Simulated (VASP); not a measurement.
# ThN (P-6m2) in VASP: a series of runs

ThN is run at these levels: PBE; tasks: single point, relaxation of shape and atoms at fixed volume.

Everything below comes from runs of VASP 6.6.1. Logs are shortened: lines on timing, memory, paths and dates and some standing lists are left out, and cuts for length are marked.

## 1. The cell of the first run

It takes space group P-6m2 (No. 187, hexagonal). Conventional cell: a = 3.493 Å, b = 3.493 Å, c = 3.272 Å, α = 90.00°, β = 90.00°, γ = 120.00°. Within 3.4 Å of Th (site symmetry -6m2) lie 6 N at 2.60 Å and 2 Th at 3.27 Å. Within 3.4 Å of N (site symmetry -6m2) lie 6 Th at 2.60 Å and 2 N at 3.27 Å.

## 2. Single point, PBE

INCAR

```
PREC     = Accurate       # precision mode
ENCUT    = 520            # plane-wave cutoff, eV
EDIFF    = 1E-6           # SCF threshold, eV
ISMEAR   = 0              # smearing method
SIGMA    = 0.05           # smearing width, eV
LREAL    = F              # projectors in reciprocal space
LASPH    = T              # aspherical terms in the spheres
NELM     = 100            # most SCF steps
ALGO     = Normal         # electronic algorithm
ISIF     = 2              # what is computed and relaxed
LWAVE    = F              # write WAVECAR
LCHARG   = F              # write CHGCAR
GGA      = PE             # functional
NBANDS   = 16             # bands
```

KPOINTS

```
regular mesh
0
Gamma
  12 12 10
```

POSCAR

```
ThN
1.0
    3.4925435507      0.0000000000      0.0000000000
   -1.7462717754      3.0246314387      0.0000000000
    0.0000000000      0.0000000000      3.2723445995
Th N
1 1
Direct
    0.0000000000      0.0000000000      0.0000000000
    0.6666666667      0.3333333333      0.5000000000
```

Potentials or basis: VASP PAW PBE potentials, release 64 (Th, N).

Command:

```
$ cat potpaw_PBE.64/Th/POTCAR potpaw_PBE.64/N/POTCAR > POTCAR
$ mpirun -np 1 vasp_std > vasp.out
```

OUTCAR:

```text
PREC = Accurate
   ENCUT = 520
   EDIFF = 1E-6
   ISMEAR = 0
   LREAL = F
   LASPH = T
   NELM = 100
   ISIF = 2
   GGA = PE

 ion  position               nearest neighbor table
   1  0.000  0.000  0.000-   2 2.60   2 2.60   2 2.60   2 2.60   2 2.60   2 2.60
   2  0.667  0.333  0.500-   1 2.60   1 2.60   1 2.60   1 2.60   1 2.60   1 2.60

  LATTYP: Found a hexagonal cell.
 ALAT       =     3.4925435507
 C/A-ratio  =     0.9369516949

  Lattice vectors:

 A1 = (   3.4925435507,   0.0000000000,   0.0000000000)
 A2 = (  -1.7462717754,   3.0246314387,   0.0000000000)
 A3 = (   0.0000000000,   0.0000000000,   3.2723445995)

Analysis of symmetry for initial positions (statically):
=====================================================================
 Subroutine PRICEL returns:
 Original cell was already a primitive cell.

 Routine SETGRP: Setting up the symmetry group for a
 hexagonal supercell.

 Subroutine GETGRP returns: Found 12 space group operations
 (whereof 12 operations were pure point group operations)
 out of a pool of 24 trial point group operations.

The static configuration has the point symmetry D_3h.

Analysis of symmetry for dynamics (positions and initial velocities):
=====================================================================
 Subroutine PRICEL returns:
 Original cell was already a primitive cell.

 Routine SETGRP: Setting up the symmetry group for a
 hexagonal supercell.

 Subroutine GETGRP returns: Found 12 space group operations
 (whereof 12 operations were pure point group operations)
 out of a pool of 24 trial point group operations.

The dynamic configuration has the point symmetry D_3h.

 Subroutine INISYM returns: Found 12 space group operations
 (whereof 12 operations are pure point group operations),
 and found     1 'primitive' translations

----------------------------------------------------------------------------------------

                                     Primitive cell

  volume of cell :      34.5679

  direct lattice vectors                    reciprocal lattice vectors
     3.492543551  0.000000000  0.000000000     0.286324275  0.165309397  0.000000000
    -1.746271775  3.024631439  0.000000000     0.000000000  0.330618794  0.000000000
     0.000000000  0.000000000  3.272344599     0.000000000  0.000000000  0.305591288

  length of vectors
     3.492543551  3.492543551  3.272344599     0.330618794  0.330618794  0.305591288

  position of ions in fractional coordinates (direct lattice)
     0.000000000  0.000000000  0.000000000
     0.666666667  0.333333333  0.500000000

  ion indices of the primitive-cell ions
   primitive index   ion index
                 1           1
                 2           2

----------------------------------------------------------------------------------------

 KPOINTS: regular mesh

Automatic generation of k-mesh.
 Grid dimensions read from file:
 generate k-points for:   12   12   10

 Generating k-lattice:

  Cartesian coordinates                     Fractional coordinates (reciprocal lattice)
     0.023860356  0.013775783  0.000000000     0.083333333  0.000000000  0.000000000
     0.000000000  0.027551566  0.000000000     0.000000000  0.083333333  0.000000000
     0.000000000  0.000000000  0.030559129     0.000000000  0.000000000  0.100000000

  Length of vectors
     0.027551566  0.027551566  0.030559129

  Shift w.r.t. Gamma in fractional coordinates (k-lattice)
     0.000000000  0.000000000  0.000000000

 Subroutine IBZKPT returns following result:
 ===========================================

 Found    114 irreducible k-points:

 Following reciprocal coordinates:
            Coordinates               Weight
  0.000000  0.000000  0.000000      1.000000
  0.083333  0.000000  0.000000      6.000000
  0.166667  0.000000  0.000000      6.000000
  0.250000  0.000000  0.000000      6.000000
  0.333333 -0.000000  0.000000      6.000000
  0.416667 -0.000000  0.000000      6.000000
[... 16 lines left out ...]
  0.250000  0.000000  0.100000     12.000000
  0.333333 -0.000000  0.100000     12.000000
 [... further k-points ...]
   k-points           NKPTS =    114   k-points in BZ     NKDIM =    114   number of bands    NBANDS=     16
   number of dos      NEDOS =    301   number of ions     NIONS =      2
   total plane-waves  NPLWV =  18816
   dimension x,y,z NGX =    28 NGY =   28 NGZ =   24
   dimension x,y,z NGXF=    56 NGYF=   56 NGZF=   48
   ions per type =               1   1
   NGX,Y,Z   is equivalent  to a cutoff of  13.33, 13.33, 12.19 a.u.
   NGXF,Y,Z  is equivalent  to a cutoff of  26.66, 26.66, 24.39 a.u.
 SYSTEM =  unknown system
   PREC   = accura    normal or accurate (medium, high low for compatibility)
   ISTART =      0    job   : 0-new  1-cont  2-samecut
   ICHARG =      2    charge: 1-file 2-atom 10-const
   ISPIN  =      1    spin polarized calculation?
   LNONCOLLINEAR =      F non collinear calculations
   LSORBIT =      F    spin-orbit coupling
   LASPH  =      T    aspherical Exc in radial PAW
   ENCUT  =  520.0 eV  38.22 Ry    6.18 a.u.   6.49  6.49  6.08*2*pi/ulx,y,z
   NELM   =    100;   NELMIN=  2; NELMDL= -5     # of ELM steps
   EDIFF  = 0.1E-05   stopping-criterion for ELM
   LREAL  =      F    real-space projection
   EDIFFG = 0.1E-04   stopping-criterion for IOM
   NSW    =      0    number of steps for IOM
   IBRION =     -1    ionic relax: 0-MD 1-quasi-New 2-CG
   NFREE  =      0    steps in history (QN), initial steepest desc. (CG)
   ISIF   =      2    stress and relaxation
   ISYM   =      2    0-nonsym 1-usesym 2-fastsym
   POTIM  = 0.5000    time-step for ionic-motion
   TEBEG  =    0.0;   TEEND  =   0.0 temperature during run
   PSTRESS=    0.0 pullay stress
   NELECT =      17.0000    total number of electrons
   NUPDOWN=      -1.0000    fix difference up-down
   EMIN   =  10.00;   EMAX   =-10.00  energy-range for DOS
   EFERMI =   0.00;   METHOD = LEGACY
   ISMEAR =     0;   SIGMA  =   0.05  broadening in eV -4-tet -1-fermi 0-gaus
   EFERMI_NEDOS =   21; number of points for ismear=-14 and -15
   IALGO  =     38    algorithm
   IMIX   =      4    mixing-type and parameters
     AMIX     =   0.40;   BMIX     =  1.00
     AMIX_MAG =   1.60;   BMIX_MAG =  1.00
  volume/ion in A,a.u.               =      17.28       116.64
  Fermi-wavevector in a.u.,A,eV,Ry     =   1.292211  2.441924 22.719127  1.669809
  Thomas-Fermi vector in A             =   2.423933
   LORBIT       =      0    0 simple, 1 ext, 2 COOP (PROOUT), +10 PAW based schemes
   GGA     = PE    functional components
   LHFCALC =     F    Hartree Fock is set to
   AEXX    =    0.0000 exact exchange contribution
   IVDW    =     0    specifies the selected vdW correction
   LEPSILON=     F    determine dielectric tensor
   LRPA    =     F    only Hartree local field effects (RPA)
 non-spin polarized calculation
 Gauss-broadening in eV      SIGMA  =   0.05
  energy-cutoff  :      520.00
  volume of cell :       34.57
 maximum number of plane-waves:       960
 NGX is ok and might be reduce to    28
   NGX = 13   NGY = 13   NGZ = 13

 number of electron      16.9999999 magnetization

 Free energy of the ion-electron system (eV)
  ---------------------------------------------------
  ext. energy  EPLUGINS =         0.00000000
  ---------------------------------------------------
  free energy    TOTEN  =       -18.05784930 eV

  energy without entropy =      -18.05552840  energy(sigma->0) =      -18.05668885

 E-fermi :   8.8041     XC(G=0): -11.6646

 val. band max:        8.7997110117   @ k =   0.2500   0.2500   0.1000
 cond. band min:       8.8146530551   @ k =   0.2500   0.0000   0.5000
 fundamental gap:      0.0149420433
 Fermi energy:         8.8040953717

 k-point     1 :       0.0000    0.0000    0.0000
  band No.  band energies     occupation
      1     -30.7563      2.00000
      2      -7.7744      2.00000
      3      -7.7744      2.00000
      4      -7.7058      2.00000
      5      -5.6062      2.00000
      6       5.5237      2.00000
[... 8 lines left out ...]
     15      12.4389      0.00000
     16      12.6025      0.00000

 k-point     2 :       0.0833    0.0000    0.0000
  band No.  band energies     occupation
      1     -30.7419      2.00000
      2      -8.1345      2.00000
      3      -7.8184      2.00000
      4      -7.6783      2.00000
      5      -5.3207      2.00000
      6       5.2460      2.00000
[... 8 lines left out ...]
     15      12.5283      0.00000
     16      12.5517      0.00000

 k-point     3 :       0.1667    0.0000    0.0000
  band No.  band energies     occupation
      1     -30.7022      2.00000
      2      -8.8604      2.00000
      3      -7.9357      2.00000
      4      -7.6018      2.00000
      5      -4.8000      2.00000
      6       4.7548      2.00000
[... 8 lines left out ...]
     15      12.4354      0.00000
     16      12.8918      0.00000

 k-point     4 :       0.2500    0.0000    0.0000
  band No.  band energies     occupation
      1     -30.6473      2.00000
      2      -9.6035      2.00000
      3      -8.0901      2.00000
      4      -7.4945      2.00000
      5      -4.3399      2.00000
      6       4.3683      2.00000
[... 8 lines left out ...]
     15      12.4240      0.00000
     16      12.8685      0.00000

 k-point     5 :       0.3333   -0.0000    0.0000
  band No.  band energies     occupation
      1     -30.5915      2.00000
      2     -10.2132      2.00000
      3      -8.2382      2.00000
      4      -7.3835      2.00000
      5      -4.0166      2.00000
      6       4.1644      2.00000
[... 8 lines left out ...]
     15      12.4800      0.00000
     16      12.7316      0.00000

 k-point     6 :       0.4167   -0.0000    0.0000
  band No.  band energies     occupation
      1     -30.5501      2.00000
      2     -10.6087      2.00000
      3      -8.3429      2.00000
      4      -7.2999      2.00000
      5      -3.8331      2.00000
      6       4.1068      2.00000
[... 8 lines left out ...]
     15      12.5520      0.00000
     16      12.6134      0.00000
[... 267 lines left out ...]
 k-point    21 :       0.0833    0.0000    0.1000
  band No.  band energies     occupation
      1     -30.7212      2.00000
      2      -8.3730      2.00000
      3      -7.9404      2.00000
      4      -7.7869      2.00000
      5      -4.8887      2.00000
      6       5.2473      2.00000
[... 8 lines left out ...]
     15      12.5482      0.00000
     16      12.8618      0.00000

 k-point    22 :       0.1667    0.0000    0.1000
  band No.  band energies     occupation
      1     -30.6817      2.00000
      2      -8.8766      2.00000
      3      -8.0044      2.00000
      4      -7.9029      2.00000
      5      -4.4893      2.00000
      6       4.7847      2.00000
[... 8 lines left out ...]
     15      12.4904      0.00000
     16      12.8920      0.00000

 k-point    23 :       0.2500    0.0000    0.1000
  band No.  band energies     occupation
      1     -30.6271      2.00000
      2      -9.5617      2.00000
      3      -8.0554      2.00000
      4      -7.8933      2.00000
      5      -4.1535      2.00000
      6       4.4052      2.00000
[... 8 lines left out ...]
     15      12.5061      0.00000
     16      12.7439      0.00000

 k-point    24 :       0.3333   -0.0000    0.1000
  band No.  band energies     occupation
      1     -30.5717      2.00000
      2     -10.1496      2.00000
      3      -8.2019      2.00000
      4      -7.7544      2.00000
      5      -3.9500      2.00000
      6       4.1416      2.00000
[... 8 lines left out ...]
     15      12.5424      0.00000
     16      12.5642      0.00000

 [... further k-points ...]

------------------------ aborting loop because EDIFF is reached ----------------------------------------

  FORCE on cell =-STRESS in cart. coord.  units (eV):
  Direction    XX          YY          ZZ          XY          YZ          ZX
  --------------------------------------------------------------------------------------
  -------------------------------------------------------------------------------------
  Total        0.0610852      0.0610852      0.0907612     -0.0000000      0.0000000      0.0000000
  in kB        2.8312196      2.8312196      4.2066622     -0.0000000      0.0000000      0.0000000
  external PRESSURE =       3.2897004 kB  Pullay stress =       0.0000000 kB

 VOLUME and BASIS-vectors are now :
 -----------------------------------------------------------------------------
  energy-cutoff  :      520.00
  volume of cell :       34.57
      direct lattice vectors                 reciprocal lattice vectors
     3.492543551  0.000000000  0.000000000     0.286324275  0.165309397  0.000000000
    -1.746271775  3.024631439  0.000000000     0.000000000  0.330618794  0.000000000
     0.000000000  0.000000000  3.272344599     0.000000000  0.000000000  0.305591288

 POSITION                                       TOTAL-FORCE (eV/Angst)
 -----------------------------------------------------------------------------------
      0.00000      0.00000      0.00000         0.000000     -0.000000      0.000000
      1.74627      1.00821      1.63617        -0.000000      0.000000      0.000000
 -----------------------------------------------------------------------------------
    total drift:                               -0.000000      0.000000      0.000000

  FREE ENERGIE OF THE ION-ELECTRON SYSTEM (eV)
  ---------------------------------------------------
  free  energy   TOTEN  =       -18.0578493016 eV

  energy  without entropy=      -18.0555283957  energy(sigma->0) =      -18.05668885
```

Wall time 29 s (1 thread of Intel Xeon 6975P-C (Granite Rapids), shared host); peak memory 0.21 GiB.

Results:

```
Free energy : -18.0578 eV
Pressure    : 0.3 GPa
```

Caveat: spin-orbit coupling is left out, which moves the levels of the heavy elements.

## 3. Relaxation of shape and atoms at fixed volume, PBE

INCAR

```
PREC = Accurate ; ENCUT = 600
EDIFF = 1E-7 ; ISMEAR = 0
SIGMA = 0.05 ; LREAL = False
LASPH = True ; NELM = 100
ALGO = Normal ; ISIF = 4
LWAVE = False ; LCHARG = False
GGA = PE ; IBRION = 2
NSW = 60 ; EDIFFG = -0.01
```

KPOINTS is that of step 2.

POSCAR is that of step 2.

Potentials or basis: VASP PAW PBE potentials, release 64 (Th, N).

Command:

```
$ cat potpaw_PBE.64/Th/POTCAR potpaw_PBE.64/N/POTCAR > POTCAR
$ mpirun -np 1 vasp_std > vasp.out
```

Run time: 40 s. Hardware: 1 thread of Intel Xeon 6975P-C (Granite Rapids), shared host; peak memory 0.23 GiB.

It converged, with:

```yaml
Free_energy: -18.0594 eV
Energy_gained_by_relaxing: 0.0 meV/atom
Ionic_steps: 2
Pressure_after_relaxing: 0.2 GPa
```

Final structure:
```cif
data_structure
_symmetry_space_group_name_H-M 'P 1'
_symmetry_Int_Tables_number 1
_cell_length_a 3.4917
_cell_length_b 3.4917
_cell_length_c 3.2739
_cell_angle_alpha 90.000
_cell_angle_beta 90.000
_cell_angle_gamma 120.000
_cell_volume 34.57
loop_
_atom_site_label
_atom_site_type_symbol
_atom_site_fract_x
_atom_site_fract_y
_atom_site_fract_z
_atom_site_occupancy
Th1 Th 0.00000 0.00000 0.00000 1
N1 N 0.66667 0.33333 0.50000 1
```

Levels at points of the mesh, in eV from the Fermi level:
| k point | band 5 | band 6 | band 7 | band 8 | band 9 | band 10 | band 11 | band 12 |
| --- | --- | --- | --- | --- | --- | --- | --- | --- |
| (0.00, 0.00, 0.00) | -14.41 | -3.28 | -3.28 | -2.16 | -1.80 | -0.41 | 2.15 | 2.15 |
| (0.50, 0.00, 0.00) | -12.58 | -4.70 | -3.44 | -2.17 | -1.54 | 1.64 | 1.87 | 2.50 |
| (0.00, 0.00, 0.50) | -11.62 | -5.67 | -3.27 | -3.27 | 0.19 | 1.72 | 1.87 | 1.87 |
| (0.50, 0.00, 0.50) | -13.93 | -4.44 | -4.04 | -3.58 | 1.78 | 2.14 | 2.17 | 2.49 |

Caveat: spin-orbit coupling is left out, which moves the levels of the heavy elements.
